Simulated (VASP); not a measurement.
Method: PBE GGA, VASP's PBE PAW potentials (set 64) (plane waves; VASP).

Input for VASP

File POSCAR:
```
K
1
   -2.6400000000     2.6400000000     2.6400000000
    2.6400000000    -2.6400000000     2.6400000000
    2.6400000000     2.6400000000    -2.6400000000
K
1
Direct
  0.0000000000   0.0000000000   0.0000000000
```

### INCAR
```
SYSTEM = K
PREC = Accurate
ENCUT = 520
EDIFF = 1E-7
NELM = 100
ALGO = Normal
LREAL = .FALSE.
LASPH = .TRUE.
ISMEAR = 0
SIGMA = 0.05
GGA = PE
LWAVE = .FALSE.
LCHARG = .FALSE.
LORBIT = 11
ICHARG = 11
```

**KPOINTS**
```
k-points along high-symmetry lines
15
Line-mode
Reciprocal
  0.000000   0.000000   0.000000 ! GAMMA
  0.500000  -0.500000   0.500000 ! H

  0.500000  -0.500000   0.500000 ! H
  0.000000  -0.000000   0.500000 ! N

  0.000000  -0.000000   0.500000 ! N
  0.000000   0.000000   0.000000 ! GAMMA

  0.000000   0.000000   0.000000 ! GAMMA
  0.250000   0.250000   0.250000 ! P

  0.250000   0.250000   0.250000 ! P
  0.500000  -0.500000   0.500000 ! H

  0.250000   0.250000   0.250000 ! P
  0.000000  -0.000000   0.500000 ! N
```

POTCAR, in this order: K_sv (PBE.64 set). Program: vasp_std. Read from the step before: CHGCAR.

Output

File OSZICAR:
```
       N       E                     dE             d eps       ncg     rms          rms(c)
DAV:   1     0.451272667430E+02    0.45127E+02   -0.36785E+03  1440   0.853E+02
DAV:   2     0.386926758610E+00   -0.44740E+02   -0.44513E+02  1448   0.210E+02
DAV:   3    -0.110917380095E+01   -0.14961E+01   -0.14926E+01  2312   0.349E+01
DAV:   4    -0.115291427094E+01   -0.43740E-01   -0.43112E-01  2184   0.433E+00
DAV:   5    -0.115341528417E+01   -0.50101E-03   -0.50100E-03  2256   0.310E-01
DAV:   6    -0.115341815931E+01   -0.28751E-05   -0.28752E-05  2392   0.235E-02
DAV:   7    -0.115341818122E+01   -0.21913E-07   -0.21921E-07  2400   0.153E-03
   1 F= -.11534182E+01 E0= -.11528667E+01  d E =-.110303E-02
```

### OUTCAR
```
 val. band max:        0.3980417728   @ k =   0.0536   0.0536   0.4464

 cond. band min:       0.4539913816   @ k =   0.0714   0.0714   0.4286



 k-point     1 :       0.0000    0.0000    0.0000
  band No.  band energies     occupation
      1     -32.2542      2.00000
      2     -15.7038      2.00000
      3     -15.7038      2.00000
      4     -15.7038      2.00000
      5      -2.2768      2.00000
      6       4.1721      0.00000
      7       4.1721      0.00000
      8       4.1722      0.00000

 k-point     2 :       0.0357   -0.0357    0.0357
  band No.  band energies     occupation
      1     -32.2541      2.00000
      2     -15.7049      2.00000
      3     -15.7043      2.00000
      4     -15.7043      2.00000
      5      -2.2450      2.00000
      6       4.1346      0.00000
      7       4.1346      0.00000
      8       4.1912      0.00000

 k-point     3 :       0.0714   -0.0714    0.0714
  band No.  band energies     occupation
      1     -32.2538      2.00000
      2     -15.7082      2.00000
      3     -15.7060      2.00000
      4     -15.7060      2.00000
      5      -2.1501      2.00000
      6       4.0338      0.00000
      7       4.0338      0.00000
      8       4.2479      0.00000

 k-point     4 :       0.1071   -0.1071    0.1071
  band No.  band energies     occupation
      1     -32.2533      2.00000
      2     -15.7132      2.00000
      3     -15.7088      2.00000
      4     -15.7088      2.00000
      5      -1.9936      2.00000
      6       3.8958      0.00000
      7       3.8963      0.00000
      8       4.3010      0.00000

 k-point     5 :       0.1429   -0.1429    0.1429
  band No.  band energies     occupation
      1     -32.2527      2.00000
      2     -15.7194      2.00000
      3     -15.7125      2.00000
      4     -15.7125      2.00000
      5      -1.7779      2.00000
      6       3.7471      0.00000
      7       3.7471      0.00000
      8       3.8821      0.00000
...
```

The density is held fixed in this step, so its total energy and stress have no physical meaning. K is a metal: the printed band edges are only the highest filled and lowest empty levels among the points on the path, not a gap. The occupations also come from filling the points on the path alone, so they don't give the true Fermi level.

The compound is K in the bcc structure. The cell was not relaxed at this level.
